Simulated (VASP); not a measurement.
Computed with PW91 GGA, VASP's PBE PAW potentials (set 64) (plane waves; VASP 6.6.1).

A VASP calculation is set up with these files.

File POSCAR:
```
Ga
1
    2.3030089242    -3.8642067748     0.0000000000
    2.3030089242     3.8642067748    -0.0000000000
    0.0000000000     0.0000000000     4.5730413608
Ga
4
Direct
  0.1555877211   0.8444122789   0.9187731905
  0.3444122789   0.6555877211   0.4187731905
  0.6555877211   0.3444122789   0.5812268095
  0.8444122789   0.1555877211   0.0812268095
```

### INCAR
```
SYSTEM = Ga
PREC = Accurate; ENCUT = 520; LREAL = .False.
LASPH = .True.
EDIFF = 1E-6; NELM = 100; ALGO = Normal
LMAXMIX = 4
ISMEAR = 1; SIGMA = 0.1
GGA = 91
IBRION = 2; NSW = 60; ISIF = 3
EDIFFG = -0.02
LWAVE = .False.; LCHARG = .False.
```

### KPOINTS
```
K-points
0
G
 7 7 6
0 0 0
```

POTCAR, in this order: Ga_d (PBE.64 set). Program: vasp_std.

The run wrote:

OUTCAR:
```
 ion  position               nearest neighbor table
   1  0.156  0.844  0.919-   4 2.52   2 2.71   2 2.71   3 2.77   3 2.77   4 2.83   4 2.83
   2  0.344  0.656  0.419-   3 2.52   1 2.71   1 2.71   4 2.77   4 2.77   3 2.83   3 2.83
   3  0.656  0.344  0.581-   2 2.52   4 2.71   4 2.71   1 2.77   1 2.77   2 2.83   2 2.83
   4  0.844  0.156  0.081-   1 2.52   3 2.71   3 2.71   2 2.77   2 2.77   1 2.83   1 2.83
  LATTYP: Found a base centered orthorhombic cell.
 ALAT       =     4.6060178484
 B/A-ratio  =     1.6778948332
 C/A-ratio  =     0.9928405645
 Subroutine PRICEL returns:
 Original cell was already a primitive cell.
 Subroutine GETGRP returns: Found  8 space group operations
The static configuration has the point symmetry C_2h.
 The point group associated with its full space group is D_2h.
The dynamic configuration has the point symmetry C_2h.
 Subroutine INISYM returns: Found  8 space group operations
 Subroutine IBZKPT returns following result:
 Found     64 irreducible k-points:

 Following reciprocal coordinates:
            Coordinates               Weight
  0.000000  0.000000  0.000000      1.000000
  0.142857  0.000000  0.000000      4.000000
  0.285714  0.000000  0.000000      4.000000
  0.428571  0.000000  0.000000      4.000000
  0.142857  0.142857  0.000000      2.000000
  0.285714  0.142857  0.000000      4.000000
  0.428571  0.142857  0.000000      4.000000
 -0.428571  0.142857  0.000000      4.000000
 -0.285714  0.142857  0.000000      4.000000
 -0.142857  0.142857  0.000000      2.000000
  0.285714  0.285714  0.000000      2.000000
  0.428571  0.285714  0.000000      4.000000
 -0.428571  0.285714  0.000000      4.000000
 -0.285714  0.285714  0.000000      2.000000
  0.428571  0.428571  0.000000      2.000000
 -0.428571  0.428571  0.000000      2.000000
  0.000000  0.000000  0.166667      2.000000
  0.142857  0.000000  0.166667      8.000000
  0.285714  0.000000  0.166667      8.000000
...
```

**OSZICAR**
```
       N       E                     dE             d eps       ncg     rms          rms(c)
DAV:   1     0.353885568770E+03    0.35389E+03   -0.26395E+04  4013   0.314E+03
DAV:   2     0.293670251724E+02   -0.32452E+03   -0.31941E+03  4087   0.569E+02
DAV:   3    -0.106514658307E+02   -0.40018E+02   -0.39606E+02  4521   0.153E+02
DAV:   4    -0.117968472362E+02   -0.11454E+01   -0.11381E+01  4436   0.299E+01
DAV:   5    -0.118230855766E+02   -0.26238E-01   -0.26225E-01  4739   0.454E+00    0.243E+00
DAV:   6    -0.117334356224E+02    0.89650E-01   -0.22732E-01  4755   0.666E+00    0.132E+00
DAV:   7    -0.117160645220E+02    0.17371E-01   -0.62030E-02  5345   0.280E+00    0.313E-01
DAV:   8    -0.117148799209E+02    0.11846E-02   -0.14429E-02  4367   0.140E+00    0.473E-02
DAV:   9    -0.117150048568E+02   -0.12494E-03   -0.99132E-04  4528   0.363E-01    0.255E-02
DAV:  10    -0.117150119322E+02   -0.70754E-05   -0.20963E-04  4615   0.167E-01    0.609E-03
DAV:  11    -0.117150134396E+02   -0.15075E-05   -0.39249E-05  4645   0.797E-02    0.538E-03
DAV:  12    -0.117150127427E+02    0.69690E-06   -0.11633E-05  4550   0.423E-02    0.582E-04
DAV:  13    -0.117150128269E+02   -0.84181E-07   -0.98867E-07  2735   0.903E-03
   1 F= -.11715013E+02 E0= -.11714798E+02  d E =-.117150E+02
       N       E                     dE             d eps       ncg     rms          rms(c)
DAV:   1    -0.117353959852E+02   -0.20383E-01   -0.48152E-01  4647   0.481E+00    0.798E-01
DAV:   2    -0.117240054297E+02    0.11391E-01   -0.25621E-02  4306   0.243E+00    0.484E-01
DAV:   3    -0.117176636801E+02    0.63417E-02   -0.13925E-02  5348   0.147E+00    0.504E-02
DAV:   4    -0.117179580900E+02   -0.29441E-03   -0.45670E-03  4185   0.762E-01    0.376E-02
DAV:   5    -0.117179461231E+02    0.11967E-04   -0.31662E-04  5310   0.156E-01    0.981E-03
DAV:   6    -0.117179471329E+02   -0.10099E-05   -0.25724E-05  4473   0.401E-02    0.345E-03
DAV:   7    -0.117179471937E+02   -0.60756E-07   -0.24951E-06  3056   0.216E-02
   2 F= -.11717947E+02 E0= -.11717738E+02  d E =-.293437E-02
       N       E                     dE             d eps       ncg     rms          rms(c)
DAV:   1    -0.117255579297E+02   -0.76108E-02   -0.19261E-01  4640   0.304E+00    0.504E-01
DAV:   2    -0.117210194697E+02    0.45385E-02   -0.10208E-02  4327   0.156E+00    0.306E-01
DAV:   3    -0.117185027281E+02    0.25167E-02   -0.55813E-03  5379   0.928E-01    0.315E-02
DAV:   4    -0.117186164853E+02   -0.11376E-03   -0.17994E-03  4192   0.479E-01    0.233E-02
DAV:   5    -0.117186134337E+02    0.30517E-05   -0.11853E-04  5430   0.102E-01    0.535E-03
DAV:   6    -0.117186140882E+02   -0.65451E-06   -0.10392E-05  4167   0.247E-02    0.228E-03
DAV:   7    -0.117186140535E+02    0.34628E-07   -0.78555E-07  2313   0.125E-02
   3 F= -.11718614E+02 E0= -.11718312E+02  d E =-.360123E-02
       N       E                     dE             d eps       ncg     rms          rms(c)
DAV:   1    -0.117401020928E+02   -0.21488E-01   -0.39564E-01  4748   0.453E+00    0.875E-01
DAV:   2    -0.117278768817E+02    0.12225E-01   -0.21360E-02  4206   0.251E+00    0.531E-01
DAV:   3    -0.117205001103E+02    0.73768E-02   -0.97494E-03  4730   0.158E+00    0.347E-02
DAV:   4    -0.117209182993E+02   -0.41819E-03   -0.45150E-03  4143   0.727E-01    0.309E-02
DAV:   5    -0.117209166578E+02    0.16415E-05   -0.18601E-04  6100   0.124E-01    0.170E-02
DAV:   6    -0.117209155467E+02    0.11111E-05   -0.73620E-06  3456   0.693E-02    0.250E-03
DAV:   7    -0.117209155257E+02    0.20969E-07   -0.34528E-06  3461   0.204E-02
   4 F= -.11720916E+02 E0= -.11720707E+02  d E =-.230147E-02
       N       E                     dE             d eps       ncg     rms          rms(c)
DAV:   1    -0.117515414589E+02   -0.30626E-01   -0.60293E-01  4755   0.561E+00    0.108E+00
DAV:   2    -0.117328990882E+02    0.18642E-01   -0.32994E-02  4192   0.310E+00    0.658E-01
DAV:   3    -0.117215709433E+02    0.11328E-01   -0.14695E-02  4699   0.194E+00    0.409E-02
DAV:   4    -0.117222204763E+02   -0.64953E-03   -0.69433E-03  4136   0.898E-01    0.374E-02
DAV:   5    -0.117222167218E+02    0.37545E-05   -0.27168E-04  6131   0.150E-01    0.207E-02
DAV:   6    -0.117222161461E+02    0.57575E-06   -0.10569E-05  3841   0.820E-02    0.301E-03
DAV:   7    -0.117222161253E+02    0.20798E-07   -0.39495E-06  4095   0.206E-02
   5 F= -.11722216E+02 E0= -.11722120E+02  d E =-.360207E-02
       N       E                     dE             d eps       ncg     rms          rms(c)
DAV:   1    -0.117223904573E+02   -0.17431E-03   -0.35098E-03  4784   0.432E-01    0.833E-02
DAV:   2    -0.117222818555E+02    0.10860E-03   -0.20890E-04  4192   0.258E-01    0.506E-02
DAV:   3    -0.117222149298E+02    0.66926E-04   -0.84416E-05  4626   0.153E-01    0.305E-03
DAV:   4    -0.117222188723E+02   -0.39425E-05   -0.41570E-05  4143   0.686E-02    0.291E-03
DAV:   5    -0.117222188140E+02    0.58357E-07   -0.11282E-06  2341   0.116E-02
   6 F= -.11722219E+02 E0= -.11722131E+02  d E =-.360476E-02
       N       E                     dE             d eps       ncg     rms          rms(c)
DAV:   1    -0.117252399702E+02   -0.30211E-02   -0.91803E-02  4570   0.208E+00    0.325E-01
DAV:   2    -0.117233523296E+02    0.18876E-02   -0.52991E-03  4271   0.110E+00    0.195E-01
DAV:   3    -0.117223750669E+02    0.97726E-03   -0.27701E-03  6184   0.577E-01    0.236E-02
DAV:   4    -0.117224087059E+02   -0.33639E-04   -0.66959E-04  4185   0.281E-01    0.168E-02
DAV:   5    -0.117224061511E+02    0.25548E-05   -0.52688E-05  5153   0.607E-02    0.482E-03
DAV:   6    -0.117224059936E+02    0.15744E-06   -0.75628E-06  3790   0.216E-02
   7 F= -.11722406E+02 E0= -.11722307E+02  d E =-.187180E-03
```

File OUTCAR:
```
------------------------ aborting loop because EDIFF is reached ----------------------------------------
  FORCE on cell =-STRESS in cart. coord.  units (eV):
  Direction    XX          YY          ZZ          XY          YZ          ZX
  --------------------------------------------------------------------------------------
  Total       -0.0241178      0.0299484     -0.0153107      0.0000000     -0.0000000      0.0000000
  in kB       -0.4755255      0.5904856     -0.3018767      0.0000000     -0.0000000      0.0000000
  external PRESSURE =      -0.0623055 kB  Pullay stress =       0.0000000 kB
  volume of cell :       81.26
      direct lattice vectors                 reciprocal lattice vectors
     2.259945430 -3.880050793  0.000000000     0.221244280 -0.128864292  0.000000000
     2.259945430  3.880050793 -0.000000000     0.221244280  0.128864292 -0.000000000
     0.000000000  0.000000000  4.633501503     0.000000000  0.000000000  0.215819505
 POSITION                                       TOTAL-FORCE (eV/Angst)
 -----------------------------------------------------------------------------------
      2.25995      2.67186      4.25236         0.000000     -0.007714     -0.007094
      2.25995      1.20819      1.93561         0.000000      0.007714     -0.007094
      2.25995     -1.20819      2.69789         0.000000     -0.007714      0.007094
      2.25995     -2.67186      0.38114         0.000000      0.007714      0.007094
 -----------------------------------------------------------------------------------
    total drift:                               -0.000000      0.000000     -0.000000
  FREE ENERGIE OF THE ION-ELECTRON SYSTEM (eV)
  ---------------------------------------------------
  free  energy   TOTEN  =       -11.7224059936 eV

  energy  without entropy=      -11.7221085489  energy(sigma->0) =      -11.72230685

 reached required accuracy - stopping structural energy minimisation
```
(Selected blocks of OUTCAR.)

CONTCAR:
```
Ga
   1.00000000000000
     2.2599454302029081   -3.8800507929925465    0.0000000000000000
     2.2599454302029081    3.8800507929925465   -0.0000000000000000
     0.0000000000000000    0.0000000000000000    4.6335015031067384
  Ga
     4
Direct
     0.1556929025692742    0.8443070974307257    0.9177416729421607
     0.3443070974307257    0.6556929025692743    0.4177416729421606
     0.6556929025692743    0.3443070974307257    0.5822583270578393
     0.8443070974307257    0.1556929025692742    0.0822583270578393
```

OUTCAR:
```
 val. band max:        4.6265725033   @ k =   0.1429   0.0000   0.1667

 cond. band min:       4.7067967817   @ k =   0.1429   0.1429   0.1667


 Fermi energy:         4.7052052700

 k-point     1 :       0.0000    0.0000    0.0000
  band No.  band energies     occupation
      1     -10.4773      2.00000
      2     -10.4623      2.00000
      3     -10.4302      2.00000
      4     -10.4212      2.00000
      5     -10.4141      2.00000
      6     -10.3820      2.00000
      7     -10.3263      2.00000
      8     -10.2840      2.00000
      9     -10.2512      2.00000
     10     -10.2362      2.00000
     11     -10.2331      2.00000
     12     -10.2310      2.00000
     13     -10.2142      2.00000
     14     -10.1879      2.00000
     15     -10.1591      2.00000
     16     -10.1125      2.00000
     17     -10.0670      2.00000
     18     -10.0654      2.00000
     19     -10.0322      2.00000
     20      -9.9661      2.00000
     21      -6.1114      2.00000
     22       0.3160      2.00000
     23       0.8795      2.00000
     24       3.0346      2.00000
     25       3.1346      2.00000
     26       3.9697      2.00000
     27       5.5380     -0.00000
     28       5.6842     -0.00000
     29       5.8727     -0.00000
     30       9.5744      0.00000
     31       9.8267      0.00000

 k-point     2 :       0.1429    0.0000    0.0000
  band No.  band energies     occupation
      1     -10.4789      2.00000
      2     -10.4546      2.00000
      3     -10.4372      2.00000
      4     -10.4283      2.00000
      5     -10.4000      2.00000
      6     -10.3764      2.00000
      7     -10.3306      2.00000
      8     -10.3203      2.00000
      9     -10.2617      2.00000
     10     -10.2570      2.00000
     11     -10.2113      2.00000
     12     -10.2074      2.00000
     13     -10.2023      2.00000
     14     -10.1826      2.00000
     15     -10.1507      2.00000
     16     -10.1015      2.00000
     17     -10.0743      2.00000
...
```

The compound is Ga in the alpha structure, a metal: the "val. band max" and "cond. band min" lines give only the nearest levels on this k-mesh below and above the Fermi energy, not a band gap. This run relaxes it. Symmetry was kept, so distortions that lower it aren't found. The start is the result of an earlier pass.
